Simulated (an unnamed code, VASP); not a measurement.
**Cross-check of InSe between VASP and the unnamed code**

Aim: how closely do two programs agree when they are given the same cell, functional and k mesh? The cell is taken from a series of runs on this material, whose earlier steps may have relaxed, scaled, displaced or heated it; both programs get it as it stands.

Calculated with the unnamed code; plane waves, with VASP 6.6.1 beside it; LDA.

**1. Starting point**

The cell holds 4 atoms: 2 In and 2 Se. Its edges and angles: a = 4.130 Å, b = 4.130 Å, c = 22.000 Å, α = 90.0°, β = 90.0°, γ = 120.0°. Vacuum lies along c.

Structure file:

```
In Se
1.0
     4.13000    0.00000    0.00000
    -2.06500    3.57668    0.00000
     0.00000    0.00000   22.00000
In Se
2 2
Direct
  0.33333 0.66667 0.56364
  0.33333 0.66667 0.43636
  0.66667 0.33333 0.61704
  0.66667 0.33333 0.38295
```

**2. VASP: single point, LDA**

With cell and atoms fixed, the geometry can't cause a difference; cores, projectors, grids and the points listed under the comparison can.

Lines of VASP's logs that name or quote its potential files are left out.

Contents of INCAR:

```
SYSTEM = InSe
PREC = Accurate
ENCUT = 400
EDIFF = 1E-06
NELM = 120
ISMEAR = 0
SIGMA = 0.1
LREAL = .FALSE.
ALGO = Normal
GGA = PW92
NBANDS = 25
LORBIT = 11
LWAVE = .FALSE.
LCHARG = .FALSE.
ISIF = 2
LDIPOL = .TRUE.
IDIPOL = 3
DIPOL = 0.5 0.5 0.5
LVHAR = .TRUE.
LASPH = .TRUE.
GGA_COMPAT = .FALSE.
EFERMI = MIDGAP
NELMDL = -8
```

Contents of POSCAR:

```
InSe
1.0
    4.1300000000      0.0000000000      0.0000000000
   -2.0650000000      3.5766800000      0.0000000000
    0.0000000000      0.0000000000     22.0000000000
In Se
2 2
Direct
    0.3333330000      0.6666670000      0.5636360000
    0.3333330000      0.6666670000      0.4363640000
    0.6666663333      0.3333336667      0.6170450000
    0.6666663333      0.3333336667      0.3829550000
```

Contents of KPOINTS:

```
Automatic mesh
0
Gamma
6 6 1
0 0 0
```

The projector-augmented-wave data sets are In_d and Se (LDA family, release 64).

Command:

```bash
$ mpirun -np 1 vasp_std
```

Numbers of over 12 decimals in the logs are rounded to 6 here.

What it wrote:

```text
[banner, memory and clock lines left out]
running    1 mpi-ranks, on    1 nodes
 distrk:  each k-point on    1 cores,    1 groups
 distr:  one band on    1 cores,    1 groups

 POSCAR found type information on POSCAR InSe
 POSCAR found :  2 types and       4 ions
|                                                                             |
|               ----> ADVICE to this user running VASP <----                  |
|                                                                             |
|     You enforced a specific xc type in the INCAR file but a different       |
|     [... a line on the potential file left out ...]
|     I HOPE YOU KNOW WHAT YOU ARE DOING!                                     |
|                                                                             |

 LDA part: xc-table for (Slater(with rela. corr.)+PW92), standard interpolation
 POSCAR, INCAR and KPOINTS ok, starting setup
 FFT: planning ... GRIDC
 FFT: planning ... GRID_SOFT
 FFT: planning ... GRID
 WAVECAR not read
 entering main loop
       N       E                     dE             d eps       ncg     rms          rms(c)
DAV:   1     0.287390868806E+03    0.28739E+03   -0.13864E+04   374   0.103E+03
DAV:   2     0.142243221686E+02   -0.27317E+03   -0.26993E+03   402   0.294E+02
DAV:   3    -0.159335931232E+02   -0.30158E+02   -0.29952E+02   476   0.123E+02
DAV:   4    -0.168958625355E+02   -0.96227E+00   -0.96166E+00   409   0.282E+01
DAV:   5    -0.169332469633E+02   -0.37384E-01   -0.37382E-01   556   0.466E+00
DAV:   6    -0.169341570617E+02   -0.91010E-03   -0.91010E-03   532   0.627E-01
DAV:   7    -0.169341675007E+02   -0.10439E-04   -0.10439E-04   524   0.684E-02
DAV:   8    -0.169341678859E+02   -0.38524E-06   -0.38527E-06   483   0.130E-02    0.645E+00
DAV:   9    -0.164462924316E+02    0.48788E+00   -0.97036E-01   456   0.156E+01    0.395E+00
DAV:  10    -0.164021614998E+02    0.44131E-01   -0.46036E-01   467   0.473E+00    0.837E-01
DAV:  11    -0.163952919064E+02    0.68696E-02   -0.45259E-02   538   0.247E+00    0.530E-01
DAV:  12    -0.163950011106E+02    0.29080E-03   -0.59806E-03   375   0.378E-01    0.132E-01
DAV:  13    -0.163949956568E+02    0.54538E-05   -0.43472E-04   540   0.214E-01    0.661E-02
DAV:  14    -0.163950900432E+02   -0.94386E-04   -0.14148E-04   408   0.833E-02    0.161E-02
[...]
DAV:  18    -0.163952648427E+02   -0.50519E-04   -0.71229E-06   321   0.113E-02    0.284E-03
DAV:  19    -0.163952771091E+02   -0.12266E-04   -0.15567E-06   318   0.373E-03    0.230E-03
DAV:  20    -0.163952833861E+02   -0.62770E-05   -0.31440E-07   281   0.346E-03    0.613E-04
DAV:  21    -0.163952868818E+02   -0.34957E-05   -0.16484E-07   294   0.199E-03    0.859E-04
DAV:  22    -0.163952895336E+02   -0.26517E-05   -0.12469E-07   277   0.116E-03    0.332E-04
DAV:  23    -0.163952913218E+02   -0.17882E-05   -0.38031E-08   264   0.128E-03    0.261E-04
DAV:  24    -0.163952924599E+02   -0.11381E-05   -0.24640E-08   243   0.675E-04    0.122E-04
DAV:  25    -0.163952932036E+02   -0.74365E-06   -0.23101E-08   283   0.496E-04
   1 F= -.16395293E+02 E0= -.16395293E+02  d E =-.552461E-10
```

OUTCAR, selected parts (step 2):

```text
ion  position               nearest neighbor table
   1  0.333  0.667  0.564-   3 2.66   3 2.66   3 2.66   2 2.80
   2  0.333  0.667  0.436-   4 2.66   4 2.66   4 2.66   1 2.80
   3  0.667  0.333  0.617-   1 2.66   1 2.66   1 2.66
   4  0.667  0.333  0.383-   2 2.66   2 2.66   2 2.66

  LATTYP: Found a hexagonal cell.
 ALAT       =     4.1300000000
 C/A-ratio  =     5.3268765133

 Subroutine GETGRP returns: Found 12 space group operations
 (whereof 12 operations were pure point group operations)

The static configuration has the point symmetry D_3h.

 Found      7 irreducible k-points:

   k-points           NKPTS =      7   k-points in BZ     NKDIM =      7   number of bands    NBANDS=     25

   dimension x,y,z NGX =    28 NGY =   28 NGZ =  144
   dimension x,y,z NGXF=    56 NGYF=   56 NGZF=  288

   ENCUT  =  400.0 eV  29.40 Ry    5.42 a.u.   6.73  6.73 35.88*2*pi/ulx,y,z

   NELECT =      38.0000    total number of electrons

 k-points in reciprocal lattice and weights: Automatic mesh
   0.00000000  0.00000000  0.00000000       0.028
   0.16666667  0.00000000  0.00000000       0.167
   0.33333333  0.00000000  0.00000000       0.167
   0.50000000  0.00000000  0.00000000       0.083
   0.16666667  0.16666667  0.00000000       0.167
   0.33333333  0.16666667  0.00000000       0.333
   0.33333333  0.33333333  0.00000000       0.056

 dipolmoment           0.000000      0.000000      0.000000 electrons x Angstroem

 average (electrostatic) potential at core
       1-102.6849       2-102.6849       3 -66.3236       4 -66.3236

 E-fermi :  -2.1252

 k-point     1 :       0.0000    0.0000    0.0000
  band No.  band energies     occupation
    ...
     15      -3.5417      2.00000
     16      -3.5417      2.00000
     17      -3.4519      2.00000
     18      -3.4519      2.00000
     19      -2.6861      2.00000
     20      -1.6881      0.00000
     21      -0.4494      0.00000
     22       1.8550      0.00000
     23       1.8550      0.00000
     24       2.9280      0.00000
    ...

 k-point     2 :       0.1667    0.0000    0.0000
  band No.  band energies     occupation
    ...
     15      -4.6500      2.00000
     16      -4.2993      2.00000
     17      -3.8414      2.00000
     18      -3.7156      2.00000
     19      -2.5623      2.00000
     20      -0.6443      0.00000
     21       0.2607      0.00000
     22       1.2618      0.00000
     23       2.1649      0.00000
     24       2.2885      0.00000
    ...

 k-point     3 :       0.3333    0.0000    0.0000
  band No.  band energies     occupation
    ...
     15      -5.3784      2.00000
     16      -4.3592      2.00000
     17      -4.3406      2.00000
     18      -4.1637      2.00000
     19      -2.9886      2.00000
     20      -0.4182      0.00000
     21      -0.4017      0.00000
     22       1.7525      0.00000
     23       1.9067      0.00000
     24       2.4361      0.00000
    ...

  Total       -2.5102486     -2.5102417     -0.7352074      0.0000000      0.0000000      0.0000000
  in kB      -12.3758346    -12.3758005     -3.6246632      0.0000000      0.0000000      0.0000000
  external PRESSURE =      -9.4587661 kB  Pullay stress =       0.0000000 kB

  energy-cutoff  :      400.00
  volume of cell :      324.98
      direct lattice vectors                 reciprocal lattice vectors
     4.130000000  0.000000000  0.000000000     0.242130751  0.139794446  0.000000000
    -2.065000000  3.576680000  0.000000000     0.000000000  0.279588892  0.000000000
     0.000000000  0.000000000 22.000000000     0.000000000  0.000000000  0.045454545

 POSITION                                       TOTAL-FORCE (eV/Angst)
 -----------------------------------------------------------------------------------
     -0.00000      2.38445     12.39999        -0.000000      0.000000     -0.247244
     -0.00000      2.38445      9.60001         0.000000      0.000000      0.247244
      2.06500      1.19223     13.57499        -0.000000     -0.000000     -0.000318
      2.06500      1.19223      8.42501        -0.000000      0.000000      0.000318
 -----------------------------------------------------------------------------------
    total drift:                                0.003235     -0.001935      0.000000

  FREE ENERGIE OF THE ION-ELECTRON SYSTEM (eV)
  ---------------------------------------------------
  free  energy   TOTEN  =       -16.3952932036 eV

  energy  without entropy=      -16.3952932035  energy(sigma->0) =      -16.39529320

 vacuum level on the upper side and lower side of the slab         3.391         3.391

 total charge
# of ion       s       p       d       tot
------------------------------------------
    1        0.877   0.657   9.879  11.413
    2        0.877   0.657   9.879  11.413
    3        1.473   2.329   0.020   3.822
    4        1.473   2.329   0.020   3.822
--------------------------------------------------
tot          4.700   5.972  19.798  30.470

[... 3 further parts left out ...]
```

The run ends at a pressure of -0.95 GPa, with forces up to 0.25 eV/Å.

**3. The unnamed code: single point, LDA**

The unnamed code runs on its default PAW (the set named soft_2) files.

The same cell, functional (in two slightly different forms), mesh and smearing now go to the unnamed code, which takes its cutoff from its data sets.

Contents of input.yaml:

```yaml
crystal:
  lattice:
    - [4.13, 0.0, 0.0]
    - [-2.065, 3.57668, 0.0]
    - [0.0, 0.0, 22.0]
  atoms:
    - { symbol: In, position: [0.333333, 0.666667, 0.563636] }
    - { symbol: In, position: [0.333333, 0.666667, 0.436364] }
    - { symbol: Se, position: [0.666667, 0.333333, 0.617045] }
    - { symbol: Se, position: [0.666667, 0.333333, 0.382955] }
  periodic: [true, true, false]
kpoints:
  mp_grid: { grid: [6, 6, 1] }
hamiltonian:
  xc: lda
scf:
  occupations: { method: gaussian, width: 0.1 }
output:
  forces: true
  stress: true
  eigenvalues: true
```

Command:

```bash
$ dft run input.yaml --threads 8 --pin off --max-ram 14336MiB --backend cpu --events-out ev --progress --plain --runs-dir out
```

What it wrote:

```text
Warning: crystal.periodic: the lattice vector that does not repeat stood 0.000° off the slab's normal, 22.000 Å along it as the deck builds it. The run solves the slab on a vector along the normal, 34.100 Å long, with every atom where it was (on the deck's vector they left 16.85 Å outside them, and the widest stretch free of ions among them is 2.80 Å). A fractional position that the run reports is one of the run's ce [...]
Warning: the atoms were moved onto the symmetric positions of the space group found under crystal.symmetry.tolerance 1.0e-5 (fractional; no operation is sought that the atoms, as they stand in a round, miss by more than twice it, and no atom is moved by as much as it), and the run uses the moved positions. Before a round's move an operation carried an atom to 4.13e-6 Å from where it should land, the largest such dist [...]
crystal.periodic: the lattice vector that does not repeat stood 0.000° off the slab's normal, 22.000 Å along it as the deck builds it. The run solves the slab on a vector along the normal, 34.100 Å long, with every atom where it was (on the deck's vector they left 16.85 Å outside them, and the widest stretch free of ions among them is 2.80 Å). A fractional position that the run reports is one of the run's cell, which [...]
Engine: dft, aarch64-unknown-linux-gnu
Pseudopotentials: kind: paw
Pseudopotential: In, paw, valence charge 13, recommended cutoff 420 eV (normal), In.paw
Pseudopotential: Se, paw, valence charge 16, recommended cutoff 420 eV (normal), Se.paw
Functional definition: SPW92
  exchange = slater_x
  correlation = pw_c
Crystal: 4 atoms, lattice volume = 503.714 Å³
Basis set: ecut = 420 eV, 9725 PW (Γ)
Bands: 35, of which v1, the nominal top of the filled ones, is band 29 counted from 1 (28 counted from 0)
Symmetry: 12 space group operations
Space group: P-6m2 (ITA 187), of the structure as read, at distance tolerance 8.0e-5 Å
k-points: 7 of 36 (time reversal used)
Non-local potential: In, projectors of the file, l = 0: 2, l = 1: 2, l = 2: 2, l = 3: 2
Non-local potential: Se, projectors of the file, l = 0: 2, l = 1: 2, l = 2: 3, l = 3: 1
PAW form: soft (Blöchl's): semilocal exchange-correlation on the pseudo side does not see the compensation charge
PAW frozen core: In, regenerated for the run's functional, and the local potential with it (the file was generated under x = pbe(κ = 0.804, μ = 0.219515), c = pbe(β = 0.066725))
PAW frozen core: Se, regenerated for the run's functional, and the local potential with it (the file was generated under x = pbe(κ = 0.804, μ = 0.219515), c = pbe(β = 0.066725))
PAW one-centre angular grid: In, 590 points (default); XC on 64 Gauss nodes
PAW one-centre angular grid: Se, 590 points (default); XC on 64 Gauss nodes
Initial density: superposition of atomic densities (neutral atoms: chi_scale 0, normalization atom), corrected by the library's trained network
Initial wavefunctions: pseudopotential atomic-orbital guess
Functional: x = slater, c = lda
SCF iter   1: F=—  HF=-21682.496314 eV  |F-HF|=—  |Δ(HF+E_count)|=         —  Δρ=3.38e-3  dr2=7.05e-2  ethr=1.77e-3  ⟨swp⟩=11.4  Hψ=1409  notcnv=0
preconditioner: auto → Resta (q_TF=auto, 1.903 Å⁻¹)  ε∞=1.6  [insulator: Δε(μ)=0.856 eV  Ē_g=13.652 eV  σ=0.100 eV  W_gap=1.00  n_scr=62 (ndim 8)  ℏωp=10.2 eV  f_vac=0.745  D(μ)=0.00/eV (n_scr^D=0)  ε∞_Penn≈1.6  vacuum switching on, ρ_ref=1.4e-2 e/Å³]
SCF iter   2: F=—  HF=-21682.483544 eV  |F-HF|=—  |Δ(HF+E_count)|=   1.28e-2  Δρ=1.45e-3  dr2=2.25e-2  ethr=1.22e-4  ⟨swp⟩=2.9  Hψ=481  notcnv=0  defer=7
SCF iter   3: F=—  HF=-21682.479818 eV  |F-HF|=—  |Δ(HF+E_count)|=   3.73e-3  Δρ=7.40e-4  dr2=3.53e-3  ethr=3.89e-5  ⟨swp⟩=3.1  Hψ=424  notcnv=0  defer=7
SCF iter   4: F=—  HF=-21682.479403 eV  |F-HF|=—  |Δ(HF+E_count)|=   4.14e-4  Δρ=3.41e-4  dr2=4.64e-4  ethr=6.09e-6  ⟨swp⟩=2.4  Hψ=331  notcnv=0  defer=7
SCF iter   5: F=—  HF=-21682.479385 eV  |F-HF|=—  |Δ(HF+E_count)|=   1.81e-5  Δρ=6.21e-5  dr2=1.54e-5  ethr=8.00e-7  ⟨swp⟩=2.4  Hψ=364  notcnv=0  defer=7
SCF iter   6: F=—  HF=-21682.479419 eV  |F-HF|=—  |Δ(HF+E_count)|=   3.43e-5  Δρ=7.54e-6  dr2=3.09e-7  ethr=2.66e-8  ⟨swp⟩=2.9  Hψ=471  notcnv=0  defer=7
SCF iter   7: F=-21682.479420 eV  HF=-21682.479420 eV  |F-HF|=4.46e-9  |Δ(HF+E_count)|=   1.54e-7  Δρ=1.65e-6  dr2=1.07e-8  ethr=1.72e-10  ⟨swp⟩=17.0  Hψ=1407  notcnv=0
SCF 1 converged in 7 iterations: F = -21682.479420 eV  dr2 = 1.07e-8
  greatest PAW one-centre occupation: 1.000 electrons in one spin orbital (limit 2), on the Se atom at site 3 (counted from 0), in its partial waves of l = 2
SCF converged after 7 iterations
Free energy (F): -21682.479420 eV
Harris-Foulkes:  -21682.479420 eV  (|F-HF|=4.46e-9)
Internal energy: -21682.479420 eV  (E = F + TS)
E sigma→0 (E₀):  -21682.479420 eV
Fermi energy:    -5.508938 eV
--- Per-component energies (eV) ---
  E_band       = -1651.364734
  E_kinetic    = 723.672240
  E_local      = -132062.220911  (includes V_loc(G=0)·N_el)
  E_nonlocal   = -437.872895
  E_hartree    = 65351.055564
  E_xc         = -632.367296
  E_vxc        = -396.769479  (∫ρ·V_xc dr)
  E_paw        = -11685.135257  (= ΣΔE_a)
  E_vpaw       = -180.289293  (= ΣTr[D̂ρ^β])
  E_aug_tail   = -0.001185  (compensation charges beyond the density's cutoff)
  E_ewald      = 57055.386522
  E_core_change = 5.003797  (= ΣΔE_core)
  E_smearing   = -0.000000  (= −TS)
  E_closure    = -0.000000  (closes the sum)
  Σ components = -21682.479420   (vs F -21682.479420, Δ=0.00e0)
--- Forces (eV/Å), atoms counted from 1 ---
  atom   1  In     0.00000000    -0.00000000    -0.23673690
  atom   2  In     0.00000000    -0.00000000     0.23673690
  atom   3  Se     0.00000000     0.00000000    -0.02201282
  atom   4  Se     0.00000000     0.00000000     0.02201282
  max |Σ_I F_I| component: 1.62e-17 eV/Å
--- 2D stress c σ (N/m, compression-positive) ---
       -2.759986       0.000000       0.000000
       -0.000000      -2.759986       0.000000
        0.000000       0.000000       0.000000
  P = ½ c Tr σ = -2.7600 N/m
--- Band table (eV; the first three rows and the last of 7) ---
  k-point 0: bands = [... 25 lower, -6.9227, -6.8330, -6.8330, -6.0757, -5.0833, -3.8390, -1.5265 (-1.5265°), -1.5265 (-1.5265°), ... 2 higher]
  k-point 1: bands = [... 25 lower, -7.6805, -7.2220, -7.0962, -5.9546, -4.0431, -3.1258, -2.1263, -1.2196 (-1.2195°), ... 2 higher]
  k-point 2: bands = [... 25 lower, -7.7478, -7.7206, -7.5437, -6.3842, -3.8016, -3.8011, -1.6335, -1.4771, ... 2 higher]
  k-point 6: bands = [... 25 lower, -9.0239, -7.8439, -7.3461, -7.1507, -3.3813, -3.0522, -1.9419, -0.8422, ... 2 higher]
  ° read free of the cell's end (the report's vacuum.weakly_bound_levels)
```

Wall time 1.7 s (8 threads of Arm Neoverse V1, shared host).

The column dr2 measures how far the density is from self-consistency, as an energy; F and HF (Harris–Foulkes) agree once it is small.

**4. Differences**

Known differences besides the potentials themselves: the unnamed code cuts the interaction across the vacuum, VASP repeats the sheet with a dipole correction (LDIPOL); the data sets hold 58 valence electrons in the unnamed code (on its default PAW (the set named soft_2) files) and 38 in VASP; the cutoff is 420 eV in the unnamed code and 400 eV in VASP; VASP's log shows a relativistic correction to its local exchange, the unnamed code's none. Total energies have different zeros and are not compared.

Both answers:

```
              quantity  unnamed  VASP  difference
gap on the k mesh (eV)   0.871  0.874      -0.003
```

Forces (eV/Å; atoms numbered as in POSCAR):

```
atom       unnamed x, y, z          VASP x, y, z
 In1  0.000, 0.000, -0.237  0.000, 0.000, -0.247
 In2   0.000, 0.000, 0.237   0.000, 0.000, 0.247
 Se3  0.000, 0.000, -0.022   0.000, 0.000, 0.000
 Se4   0.000, 0.000, 0.022   0.000, 0.000, 0.000
```

The forces differ by 9.8 meV/Å r.m.s., which is 9.7 % of the r.m.s. force of 0.101 eV/Å (both taken over all components). A gap on the mesh is an upper bound, since the band edges may lie between its points. Where the cell holds vacuum, a pressure given here is an average over it and none of the material.

**5. Summary of results**

```yaml
r_m_s_force_difference_single_point_lda: 9.8 meV/Å
```

The r.m.s. force difference is 9.8 meV/Å (single point, LDA), within the 12 meV/Å picked in this series as the mark of a large difference. The data sets hold unlike numbers of valence electrons (58 in the unnamed code and 38 in VASP), so part of the differences may come from the potentials. Such differences can come from data sets, numerical settings and the points named under the comparisons, not from the functional's error against experiment.

[Lines on the potential files, build, host, timing and source positions are cut from VASP's logs without a mark.]

[Logs are printed without paths, hosts, clocks, repeated set-up lines and the standing remarks that a program may print on its own settings, such as how far it seeks lower states.]

[Hosts, paths, dates, database ids (printed as entryN), source tags and the programs' standing remarks are cut or masked in the printed files.]

[VASP runs that did not converge can be left out without a line of their own.]
